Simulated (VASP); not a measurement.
OSZICAR of a VASP run on Cu$_{3}$Au (L1_2):

**OSZICAR**
```
       N       E                     dE             d eps       ncg     rms          rms(c)
DAV:   1     0.371237329561E+03    0.37124E+03   -0.20697E+04  1900   0.283E+03
DAV:   2     0.277878555270E+02   -0.34345E+03   -0.33367E+03  1822   0.458E+02
DAV:   3    -0.601900945744E+01   -0.33807E+02   -0.32427E+02  2190   0.183E+02
DAV:   4    -0.699185618001E+01   -0.97285E+00   -0.96845E+00  2610   0.351E+01
DAV:   5    -0.700106742120E+01   -0.92112E-02   -0.92078E-02  2712   0.304E+00    0.175E+01
DAV:   6    -0.511655727894E+01    0.18845E+01   -0.26058E+01  2044   0.118E+02    0.715E+00
DAV:   7    -0.415953176396E+01    0.95703E+00   -0.67668E+00  2254   0.855E+01    0.578E+00
DAV:   8    -0.412015861887E+01    0.39373E-01   -0.44473E-01  2698   0.102E+01    0.353E+00
DAV:   9    -0.411387619056E+01    0.62824E-02   -0.27359E-01  2792   0.128E+01    0.187E+00
DAV:  10    -0.409002507889E+01    0.23851E-01   -0.11895E-01  2988   0.906E+00    0.179E-01
DAV:  11    -0.409071482548E+01   -0.68975E-03   -0.92602E-03  2572   0.112E+00    0.177E-01
DAV:  12    -0.409061551898E+01    0.99306E-04   -0.30208E-04  2726   0.217E-01    0.491E-02
DAV:  13    -0.409060293267E+01    0.12586E-04   -0.10379E-04  2748   0.122E-01    0.494E-03
DAV:  14    -0.409060251079E+01    0.42188E-06   -0.82678E-06  2334   0.452E-02    0.424E-03
DAV:  15    -0.409060258608E+01   -0.75294E-07   -0.17599E-07  1272   0.710E-03
   1 F= -.40906026E+01 E0= -.40893449E+01  d E =-.377298E-02
```

Task: Which electronic solver shows in the log?

Result: It is blocked Davidson (ALGO = Normal, or the opening steps of other solvers). The INCAR had ALGO = Normal.

Task: Can the final energy be trusted as converged?

Result: Self-consistency was reached. It stopped with EDIFF = 1E-7, NELM = 100 (vdW-DF-cx, plane waves, VASP's PBE PAW potentials (set 64)).

The compound is Cu3Au in the L1_2 structure. This cell is one point of a volume scan, at 0.94 of the reference volume.
